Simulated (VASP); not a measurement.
Relaxed, unreconstructed slabs of V (bcc). Computed with r2SCAN meta-GGA, VASP's PBE PAW potentials (set 64) (plane waves; VASP).

Slab and bulk use different k-meshes, so the surface energy is good to a few per cent at best.

Task: Give the surface energies of the faces (110) [5 atoms] and (100) [6 atoms], and say whether these runs can order them.

Result: (100) [6 atoms] 2.57 J/m², (110) [5 atoms] 2.63 J/m². The two are too close to order at this accuracy.

Task: And what are their work functions?

Result: (110) [5 atoms] 4.87 eV, (100) [6 atoms] 3.71 eV.

Runs of the series that failed, ran out of time, didn't relax or are held back are left out, and each face is given by its thickest slab.

The cell is a thin slab with vacuum, built from V (bcc).
